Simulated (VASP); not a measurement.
# Sc2Si4S3 (an interface model) in VASP: further runs

Runs on Sc2Si4S3 (an interface model). Level: PBE. Tasks: single point.

All numbers are computed with VASP 6.6.1; they aren't measurements. Logs are shortened: lines on timing, memory, paths and dates and some standing lists are left out, and cuts for length are marked.

## Step 1: Starting point

The cell holds a interface, 9 atoms: a = 3.978 Å, b = 3.739 Å, c = 11.576 Å, α = 90.01°, β = 90.01°, γ = 105.83°.

The cell was built by a generator and needn't be a form met in nature.

## Step 2: Single point, PBE

Input file INCAR:

```
SYSTEM = Sc2Si4S3
ALGO     = Fast           ! electronic algorithm
EDIFF    = 1E-6           ! SCF threshold, eV
ENCUT    = 520            ! plane-wave cutoff, eV
GGA      = PE             ! functional
ISIF     = 2              ! what is computed and relaxed
ISMEAR   = 0              ! smearing method
LASPH    = .TRUE.         ! aspherical terms in the spheres
LCHARG   = .FALSE.        ! write CHGCAR
LREAL    = .FALSE.        ! projectors in reciprocal space
LWAVE    = .FALSE.        ! write WAVECAR
NBANDS   = 38             ! bands
NELM     = 100            ! most SCF steps
PREC     = Accurate       ! precision mode
SIGMA    = 0.1            ! smearing width, eV
```

Input file KPOINTS:

```
k-points
0
G
  4 4 2
  0 0 0
```

Input file POSCAR:

```
Sc2Si4S3
1.0
   -3.9782360000     -0.0008050000      0.0001940000
    1.0194630000      3.5975290000      0.0002350000
    0.0005650000     -0.0009170000    -11.5763050000
S Sc Si
3 2 4
Direct
    0.9867150635      0.6417411122      0.8036597370
    0.7814569932      0.8672975621      0.6576428677
    0.2095144904      0.0718981296      0.9214254930
    0.3614177053      0.5152843144      0.5161647181
    0.3619971682      0.0370122042      0.2399891784
    0.8471377862      0.5385802059      0.3423814344
    0.8605854857      0.0313547885      0.0621478375
    0.8429407866      0.0511979330      0.4389109100
    0.8795628297      0.5428445375      0.1514917932
```

Potentials or basis: VASP PAW PBE potentials, release 64 (S, Sc_sv, Si).

Started as:

```sh
$ cat potpaw_PBE.64/S/POTCAR potpaw_PBE.64/Sc_sv/POTCAR potpaw_PBE.64/Si/POTCAR > POTCAR
$ mpirun -np 1 vasp_std > vasp.out
```

OUTCAR:

```text
SYSTEM = Sc2Si4S3
   EDIFF = 1E-6
   ENCUT = 520
   GGA = PE
   ISIF = 2
   ISMEAR = 0
   LASPH = .TRUE.
   LREAL = .FALSE.
   NELM = 100
   PREC = Accurate

 ion  position               nearest neighbor table
   1  0.987  0.642  0.804-   3 2.11   2 2.15
   2  0.781  0.867  0.658-   1 2.15   4 2.45   8 2.62
   3  0.210  0.072  0.921-   1 2.11   7 2.12
   4  0.361  0.515  0.516-   2 2.45   8 2.47   8 2.53   6 2.77   6 2.89   8 3.05
   5  0.362  0.037  0.240-   9 2.49   6 2.58   9 2.60   6 2.64   7 2.86   7 2.86   8 2.98   8 3.10
                             9 3.21   6 3.25   9 3.28
   6  0.847  0.539  0.342-   8 2.13   9 2.21   8 2.22   5 2.58   5 2.64   4 2.77   4 2.89   5 3.25

   7  0.861  0.031  0.062-   9 2.12   3 2.12   9 2.16   5 2.86   5 2.86
   8  0.843  0.051  0.439-   6 2.13   6 2.22   4 2.47   4 2.53   2 2.62   5 2.98   4 3.05   5 3.10

   9  0.880  0.543  0.151-   7 2.12   7 2.16   6 2.21   5 2.49   5 2.60   5 3.21   5 3.28

  LATTYP: Found a triclinic cell.
 ALAT       =     4.6573341497
 B/A-ratio  =     0.8541873867
 C/A-ratio  =     2.4856075768
 COS(alpha) =     0.0000975559
 COS(beta)  =     0.0001842936
 COS(gamma) =     0.6351369820

  Lattice vectors:

 A1 = (  -2.9587730000,   3.5967240000,   0.0004290000)
 A2 = (  -3.9782360000,  -0.0008050000,   0.0001940000)
 A3 = (  -0.0005650000,   0.0009170000,  11.5763050000)

Analysis of symmetry for initial positions (statically):
=====================================================================
 Subroutine PRICEL returns:
 Original cell was already a primitive cell.

 Routine SETGRP: Setting up the symmetry group for a
 triclinic supercell.

 Subroutine GETGRP returns: Found  1 space group operations
 (whereof  1 operations were pure point group operations)
 out of a pool of  2 trial point group operations.

The static configuration has the point symmetry C_1 .

Analysis of symmetry for dynamics (positions and initial velocities):
=====================================================================
 Subroutine PRICEL returns:
 Original cell was already a primitive cell.

 Routine SETGRP: Setting up the symmetry group for a
 triclinic supercell.

 Subroutine GETGRP returns: Found  1 space group operations
 (whereof  1 operations were pure point group operations)
 out of a pool of  2 trial point group operations.

[... 115 lines left out ...]
   ISIF   =      2    stress and relaxation
   ISYM   =      2    0-nonsym 1-usesym 2-fastsym
   POTIM  = 0.5000    time-step for ionic-motion
   TEBEG  =    0.0;   TEEND  =   0.0 temperature during run
   PSTRESS=    0.0 pullay stress
   NELECT =      56.0000    total number of electrons
   NUPDOWN=      -1.0000    fix difference up-down
   EMIN   =  10.00;   EMAX   =-10.00  energy-range for DOS
   EFERMI =   0.00;   METHOD = LEGACY
   ISMEAR =     0;   SIGMA  =   0.10  broadening in eV -4-tet -1-fermi 0-gaus
   EFERMI_NEDOS =   21; number of points for ismear=-14 and -15
   IALGO  =     68    algorithm
   IMIX   =      4    mixing-type and parameters
     AMIX     =   0.40;   BMIX     =  1.00
     AMIX_MAG =   1.60;   BMIX_MAG =  1.00
  volume/ion in A,a.u.               =      18.41       124.22
  Fermi-wavevector in a.u.,A,eV,Ry     =   1.140401  2.155045 17.694569  1.300514
  Thomas-Fermi vector in A             =   2.277103
   LORBIT       =      0    0 simple, 1 ext, 2 COOP (PROOUT), +10 PAW based schemes
   GGA     = PE    functional components
   LHFCALC =     F    Hartree Fock is set to
   AEXX    =    0.0000 exact exchange contribution
   IVDW    =     0    specifies the selected vdW correction
   LEPSILON=     F    determine dielectric tensor
   LRPA    =     F    only Hartree local field effects (RPA)
 non-spin polarized calculation
 RMM-DIIS sequential band-by-band and
 Gauss-broadening in eV      SIGMA  =   0.10
  energy-cutoff  :      520.00
  volume of cell :      165.67
 maximum number of plane-waves:      4484
 NGX is ok and might be reduce to    30
   NGX = 15   NGY = 13   NGZ = 43

 number of electron      55.9999997 magnetization

 Free energy of the ion-electron system (eV)
  ---------------------------------------------------
  ext. energy  EPLUGINS =         0.00000000
  ---------------------------------------------------
  free energy    TOTEN  =       -46.05542464 eV

  energy without entropy =      -46.04030976  energy(sigma->0) =      -46.04786720

 E-fermi :   6.2765     XC(G=0): -10.0630

 val. band max:        6.2619159293   @ k =   0.5000   0.2500   0.0000
 cond. band min:       6.3923641375   @ k =   0.2500   0.0000   0.5000
 fundamental gap:      0.1304482082
 Fermi energy:         6.2764803814

 k-point     1 :       0.0000    0.0000    0.0000
  band No.  band energies     occupation
      1     -43.2070      2.00000
      2     -42.8405      2.00000
      3     -21.9466      2.00000
      4     -21.8920      2.00000
      5     -21.8363      2.00000
      6     -21.6206      2.00000
[... 809 lines left out ...]
     37       9.4239      0.00000
     38       9.5935      0.00000

------------------------ aborting loop because EDIFF is reached ----------------------------------------

  FORCE on cell =-STRESS in cart. coord.  units (eV):
  Direction    XX          YY          ZZ          XY          YZ          ZX
  --------------------------------------------------------------------------------------
  -------------------------------------------------------------------------------------
  Total        5.4970485     23.4052041     14.2908010     -8.0063716      2.2635769      3.4010112
  in kB       53.1618707    226.3513635    138.2061131    -77.4294951     21.8910169     32.8911260
  external PRESSURE =     139.2397825 kB  Pullay stress =       0.0000000 kB

 VOLUME and BASIS-vectors are now :
 -----------------------------------------------------------------------------
  energy-cutoff  :      520.00
  volume of cell :      165.67
      direct lattice vectors                 reciprocal lattice vectors
    -3.978236000 -0.000805000  0.000194000    -0.251382107  0.071236330 -0.000017912
     1.019463000  3.597529000  0.000235000    -0.000056252  0.277984514 -0.000022023
     0.000565000 -0.000917000-11.576305000    -0.000004214  0.000006837 -0.086383350

 POSITION                                       TOTAL-FORCE (eV/Angst)
 -----------------------------------------------------------------------------------
     -3.27070      2.30715     -9.30307         0.443155      0.244345     -0.263351
     -2.22427      3.11890     -7.61272        -1.025334      0.928094      0.003919
     -0.75968      0.25764    -10.66664        -0.619733     -0.409319      0.735338
     -0.91220      1.85299     -5.97509         0.327961     -0.313389     -0.718793
     -1.40224      0.13264     -2.77811        -0.045918      0.365711     -1.200491
     -2.82086      1.93656     -3.96322         0.116783      1.036162      0.445285
     -3.39161      0.11205     -0.71927         0.679675      0.068172      1.768722
     -3.30098      0.18311     -5.08079         0.154882     -1.138884     -0.648352
     -2.94561      1.95205     -1.75342        -0.031470     -0.780891     -0.122277
 -----------------------------------------------------------------------------------
    total drift:                               -0.000018      0.000084      0.000044

  FREE ENERGIE OF THE ION-ELECTRON SYSTEM (eV)
  ---------------------------------------------------
  free  energy   TOTEN  =       -46.0554246374 eV

  energy  without entropy=      -46.0403097572  energy(sigma->0) =      -46.04786720
```

It took 4.3 min on 1 thread of Intel Xeon Platinum 8259CL at 2.50GHz (Skylake/Cascade Lake), shared host; peak memory 0.32 GiB.

What came out:

* Free energy: -46.0554 eV
* Pressure: 13.9 GPa
* Largest force: 1.896 eV/Å
* Band gap on the k mesh: none (metal or under the smearing width)

Forces on the atoms (eV/Å):
```
S    0.443  0.244 -0.263
S   -1.025  0.928  0.004
S   -0.620 -0.409  0.735
Sc   0.328 -0.313 -0.719
Sc  -0.046  0.366 -1.200
Si   0.117  1.036  0.445
Si   0.680  0.068  1.769
Si   0.155 -1.139 -0.648
Si  -0.031 -0.781 -0.122
```

Stress tensor (GPa, compression positive):
```
 5.32 -7.74  3.29
-7.74 22.64  2.19
 3.29  2.19 13.82
```

Caveat: the k mesh is coarse (spacing up to 0.44 Å⁻¹), so the values aren't converged.

## Step 3: Single point, PBE

Input file INCAR:

```
PREC = Accurate
ENCUT = 520
EDIFF = 1E-6
ISMEAR = 0
SIGMA = 0.1
LREAL = False
LASPH = True
NELM = 100
ALGO = Fast
ISIF = 2
LWAVE = False
LCHARG = True
GGA = PE
LELF = True
LVHAR = True
NBANDS = 38
```

Input file KPOINTS:

```
Automatic mesh
0
Gamma
  4 4 2
```

Input file POSCAR:

```
Sc2Si4S3
1.0
   -3.9782360000     -0.0008050000      0.0001940000
    1.0194630000      3.5975290000      0.0002350000
    0.0005650000     -0.0009170000    -11.5763050000
S Sc Si
3 2 4
Direct
    0.9924881547      0.6426341305      0.8113061604
    0.8350896716      0.9086763108      0.6511806268
    0.2203901671      0.0697476723      0.9060630440
    0.3555242839      0.5002529654      0.5205595854
    0.3642084542      0.0598747091      0.2462536817
    0.8294766420      0.5603292654      0.3413882578
    0.8180592224      0.0197252011      0.0451965752
    0.8262358062      0.0506796691      0.4530638403
    0.8778291359      0.5361069738      0.1491088291
```

Potentials or basis: VASP PAW PBE potentials, release 64 (S, Sc_sv, Si).

Started as:

```sh
$ cat potpaw_PBE.64/S/POTCAR potpaw_PBE.64/Sc_sv/POTCAR potpaw_PBE.64/Si/POTCAR > POTCAR
$ mpirun -np 1 vasp_std > vasp.out
```

It took 3.9 min on 1 thread of Intel Xeon Platinum 8259CL at 2.50GHz (Skylake/Cascade Lake), shared host; peak memory 0.32 GiB.

The run converged. Its results:

| Quantity | Value |
| --- | --- |
| Free energy | -46.6265 eV |
| Pressure | 11.0 GPa |
| Largest force | 1.530 eV/Å |
| Band gap on the k mesh | none (metal or under the smearing width) |

Forces in eV/Å, atoms in the order of the input:
```
S    0.580 -0.598  0.906
S   -0.369  0.177  0.201
S   -0.640  0.572 -1.267
Sc  -0.019  0.258 -0.990
Sc   1.084 -0.851 -0.645
Si  -0.487  0.258 -0.736
Si   0.098 -0.276  0.774
Si   0.403  0.076  1.231
Si  -0.649  0.384  0.526
```

Stress tensor (GPa, compression positive):
```
 3.84 -9.58  4.11
-9.58 18.11 -1.04
 4.11 -1.04 11.02
```

Levels at points of the mesh, in eV from the Fermi level:
```csv
k point,band 24,band 25,band 26,band 27,band 28,band 29,band 30,band 31,band 32,band 33
"(0.00, 0.00, 0.00)",-2.08,-1.61,-1.03,-0.86,-0.60,0.15,0.17,0.74,1.19,1.56
"(0.50, 0.00, 0.00)",-2.33,-2.03,-0.94,-0.59,-0.09,0.13,0.39,0.70,0.84,1.90
"(0.00, 0.50, 0.00)",-2.39,-1.64,-0.86,-0.79,-0.29,-0.01,0.84,0.95,1.35,1.72
"(0.50, 0.50, 0.00)",-2.78,-2.31,-2.21,-1.37,-0.52,0.61,1.47,1.88,2.00,2.20
"(0.00, 0.00, 0.50)",-1.97,-1.55,-1.21,-0.92,-0.62,0.09,0.21,0.83,1.40,1.53
"(0.50, 0.00, 0.50)",-2.17,-1.66,-1.33,-0.88,-0.14,0.23,0.39,0.54,1.06,1.86
"(0.00, 0.50, 0.50)",-1.84,-1.40,-1.14,-0.78,-0.28,-0.03,0.47,1.09,1.33,1.99
"(0.50, 0.50, 0.50)",-2.86,-2.35,-2.21,-1.72,-0.28,1.06,1.44,1.74,1.97,2.15
```

Caveat: the k mesh is coarse (spacing up to 0.44 Å⁻¹), so the values aren't converged.

## Step 4: Single point, PBE

Input file INCAR:

```
  PREC = Accurate
  ENCUT = 520
  EDIFF = 1E-6
  ISMEAR = 0
  SIGMA = 0.1
  LREAL = F
  LASPH = T
  NELM = 100
  ALGO = Fast
  ISIF = 2
  LWAVE = F
  LCHARG = F
  GGA = PE
  NBANDS = 38
```

Input file KPOINTS:

```
regular mesh
0
Gamma
  4 4 2
```

Input file POSCAR:

```
Sc2Si4S3
1.0
   -3.9782360000     -0.0008050000      0.0001940000
    1.0194630000      3.5975290000      0.0002350000
    0.0005650000     -0.0009170000    -11.5763050000
S Sc Si
3 2 4
Direct
    0.9776411280      0.6191742920      0.8085826322
    0.8798686551      0.9546688790      0.6452380135
    0.2520147745      0.0775710177      0.9052497425
    0.3597750221      0.4961463117      0.5312166871
    0.3470873621      0.0647848210      0.2561254700
    0.8269322176      0.5858357721      0.3462367393
    0.7685321229      0.0022211504      0.0261555494
    0.8024064524      0.0514025550      0.4517392852
    0.8926341579      0.5393734760      0.1452030612
```

Potentials or basis: VASP PAW PBE potentials, release 64 (S, Sc_sv, Si).

Started as:

```sh
$ cat potpaw_PBE.64/S/POTCAR potpaw_PBE.64/Sc_sv/POTCAR potpaw_PBE.64/Si/POTCAR > POTCAR
$ mpirun -np 1 vasp_std > vasp.out
```

OUTCAR:

```text
PREC = Accurate
   ENCUT = 520
   EDIFF = 1E-6
   ISMEAR = 0
   LREAL = F
   LASPH = T
   NELM = 100
   ISIF = 2
   GGA = PE

 ion  position               nearest neighbor table
   1  0.978  0.619  0.809-   3 2.09   2 2.36   3 2.78
   2  0.880  0.955  0.645-   8 2.30   1 2.36   4 2.65   4 2.72
   3  0.252  0.078  0.905-   1 2.09   7 2.33   7 2.56   1 2.78
   4  0.360  0.496  0.531-   8 2.50   8 2.55   2 2.65   2 2.72   6 2.80   8 2.88   6 3.09
   5  0.347  0.065  0.256-   6 2.55   6 2.56   9 2.61   9 2.72   8 2.91   8 3.13   6 3.13   9 3.13
                             7 3.19
   6  0.827  0.586  0.346-   8 2.15   8 2.32   9 2.35   5 2.55   5 2.56   4 2.80   4 3.09   5 3.13
[... 1040 lines left out ...]
  in kB       18.1528913    125.9936756     67.1226412    -65.8160828      2.1779193     25.4098445
  external PRESSURE =      70.4230694 kB  Pullay stress =       0.0000000 kB

 VOLUME and BASIS-vectors are now :
 -----------------------------------------------------------------------------
  energy-cutoff  :      520.00
  volume of cell :      165.67
      direct lattice vectors                 reciprocal lattice vectors
    -3.978236000 -0.000805000  0.000194000    -0.251382107  0.071236330 -0.000017912
     1.019463000  3.597529000  0.000235000    -0.000056252  0.277984514 -0.000022023
     0.000565000 -0.000917000-11.576305000    -0.000004214  0.000006837 -0.086383350

 POSITION                                       TOTAL-FORCE (eV/Angst)
 -----------------------------------------------------------------------------------
     -3.25761      2.22597     -9.36006        -0.291909      0.856784     -0.358079
     -2.52671      3.43315     -7.46908        -0.096015     -0.116433      0.318862
     -0.92298      0.27803    -10.47938         0.146229     -0.740704     -0.290486
     -0.92517      1.78412     -6.14934         0.397849     -0.147992     -0.831691
     -1.31461      0.23255     -2.96490         0.357197     -0.044010     -0.313263
     -2.69230      2.10658     -4.00784        -0.601280     -1.370259      0.498788
     -3.05512      0.00735     -0.30264        -0.267027     -0.149752     -0.162273
     -3.13950      0.18386     -5.22930         0.260320      1.834256      0.616560
     -3.00116      1.93956     -1.68061         0.094635     -0.121890      0.521582
 -----------------------------------------------------------------------------------
    total drift:                               -0.000112      0.000051     -0.000633

  FREE ENERGIE OF THE ION-ELECTRON SYSTEM (eV)
  ---------------------------------------------------
  free  energy   TOTEN  =       -46.9907645032 eV

  energy  without entropy=      -46.9679232894  energy(sigma->0) =      -46.97934390
```

OSZICAR:

```text
N       E                     dE             d eps       ncg     rms          rms(c)
DAV:   1     0.647064288713E+03    0.64706E+03   -0.23769E+04  1520   0.137E+03
DAV:   2     0.335412430611E+02   -0.61352E+03   -0.60159E+03  1560   0.449E+02
DAV:   3    -0.466861283780E+02   -0.80227E+02   -0.77468E+02  2528   0.147E+02
[... 13 lines left out ...]
RMM:  17    -0.469907562483E+02   -0.10529E-04   -0.11023E-04  1778   0.255E-02    0.303E-03
RMM:  18    -0.469907602153E+02   -0.39670E-05   -0.41821E-05  1579   0.163E-02    0.120E-03
RMM:  19    -0.469907627514E+02   -0.25361E-05   -0.27011E-05  1533   0.117E-02    0.700E-04
RMM:  20    -0.469907637343E+02   -0.98295E-06   -0.11014E-05  1494   0.908E-03    0.657E-04
RMM:  21    -0.469907645032E+02   -0.76890E-06   -0.76687E-06  1467   0.698E-03
   1 F= -.46990765E+02 E0= -.46979344E+02  d E =-.228412E-01
```

stdout:

```text
POSCAR found type information on POSCAR S ScSi
 POSCAR found :  3 types and       9 ions
 scaLAPACK will be used
 LDA part: xc-table for (Slater+PW92), standard interpolation
 POSCAR, INCAR and KPOINTS ok, starting setup
 FFT: planning ... GRIDC
 FFT: planning ... GRID_SOFT
 FFT: planning ... GRID
 WAVECAR not read
 entering main loop
```

Run time: 4.1 min. Hardware: 1 thread of Intel Xeon Platinum 8259CL at 2.50GHz (Skylake/Cascade Lake), shared host; peak memory 0.32 GiB.

What came out:

| Quantity | Value |
| --- | --- |
| Free energy | -46.9908 eV |
| Pressure | 7.0 GPa |
| Largest force | 1.953 eV/Å |
| Band gap on the k mesh | none (metal or under the smearing width) |

Forces in eV/Å, atoms in the order of the input:
```
S   -0.292  0.857 -0.358
S   -0.096 -0.116  0.319
S    0.146 -0.741 -0.290
Sc   0.398 -0.148 -0.832
Sc   0.357 -0.044 -0.313
Si  -0.601 -1.370  0.499
Si  -0.267 -0.150 -0.162
Si   0.260  1.834  0.617
Si   0.095 -0.122  0.522
```

Stress tensor (GPa, compression positive):
```
 1.82 -6.58  2.54
-6.58 12.60  0.22
 2.54  0.22  6.71
```

Levels at points of the mesh, in eV from the Fermi level:
| k point | band 25 | band 26 | band 27 | band 28 | band 29 | band 30 | band 31 | band 32 |
| --- | --- | --- | --- | --- | --- | --- | --- | --- |
| (0.00, 0.00, 0.00) | -1.49 | -0.98 | -0.93 | -0.72 | 0.01 | 0.03 | 0.75 | 1.08 |
| (0.50, 0.00, 0.00) | -1.73 | -0.89 | -0.68 | -0.21 | 0.02 | 0.46 | 0.71 | 1.12 |
| (0.00, 0.50, 0.00) | -1.74 | -0.93 | -0.88 | -0.31 | -0.13 | 0.71 | 0.89 | 1.02 |
| (0.50, 0.50, 0.00) | -2.38 | -2.26 | -1.43 | -0.32 | 0.60 | 0.99 | 1.32 | 1.90 |
| (0.00, 0.00, 0.50) | -1.47 | -1.11 | -1.03 | -0.71 | -0.20 | 0.13 | 0.82 | 1.08 |
| (0.50, 0.00, 0.50) | -1.68 | -1.42 | -0.67 | -0.25 | 0.16 | 0.61 | 0.67 | 1.18 |
| (0.00, 0.50, 0.50) | -1.65 | -1.43 | -0.89 | -0.37 | 0.12 | 0.61 | 0.88 | 1.24 |
| (0.50, 0.50, 0.50) | -2.39 | -2.29 | -1.87 | 0.10 | 0.68 | 1.14 | 1.47 | 1.74 |

Caveat: the k mesh is coarse (spacing up to 0.44 Å⁻¹), so the values aren't converged.
